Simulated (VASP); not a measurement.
Level of theory: PBEsol GGA, VASP's PBE PAW potentials (set 64) (plane waves; VASP).

The input files of a VASP run:

**KPOINTS**
```
kpoints
0
gamma
 8 8 10
```

**POSCAR**
```
P
1
    4.2240289673    -0.0000000171     0.0000000000
   -2.1120140130     3.6581156775    -0.0000000000
    0.0000000000     0.0000000000     2.7055202934
P
3
Direct
  0.0000000000   0.0000000000   0.0000000000
  0.3333330000   0.6666670000   0.5000000000
  0.6666670000   0.3333330000   0.5000000000
```

INCAR:
```
SYSTEM = P
PREC = Accurate
ENCUT = 400
EDIFF = 1E-6
NELM = 100
ALGO = Normal
LREAL = .FALSE.
LASPH = .TRUE.
ISMEAR = 1
SIGMA = 0.1
GGA = PS
LWAVE = .FALSE.
LCHARG = .FALSE.
IBRION = 2
ISIF = 3
NSW = 60
EDIFFG = -0.02
```

POTCAR, in this order: P (PBE.64 set). Program: vasp_std.

Task: What does the run give for the energy per atom (σ→0), volume per atom, band gap (on the k-mesh)?

Result: 
```yaml
energy per atom (σ→0): -5.224 eV/atom
band gap (on the k-mesh): none (metal, semimetal or under 0.01 eV)
volume_per_atom: 13.76 Å^3/atom
```

OSZICAR:
```
...
DAV:   1    -0.156808261769E+02   -0.15768E-01   -0.27554E-01  1377   0.351E+00    0.630E-01
DAV:   2    -0.156756314960E+02    0.51947E-02   -0.75289E-03  1454   0.716E-01    0.330E-01
DAV:   3    -0.156730743060E+02    0.25572E-02   -0.43239E-03  1397   0.429E-01    0.669E-02
DAV:   4    -0.156730643544E+02    0.99516E-05   -0.52181E-05  1692   0.591E-02    0.400E-02
DAV:   5    -0.156730558781E+02    0.84763E-05   -0.16433E-06   985   0.109E-02    0.645E-03
DAV:   6    -0.156730547714E+02    0.11067E-05   -0.36255E-07   768   0.510E-03    0.130E-03
DAV:   7    -0.156730548019E+02   -0.30429E-07   -0.34855E-08   714   0.171E-03
   9 F= -.15673055E+02 E0= -.15673398E+02  d E =-.181535E-01
```

The structure was generated: P was put into the omega type (P6/mmm), which need not be its known phase. This run relaxes it. Symmetry was kept, so distortions that lower it aren't found. The start is the result of an earlier pass. VASP warned that the highest band is occupied, so more bands are needed.
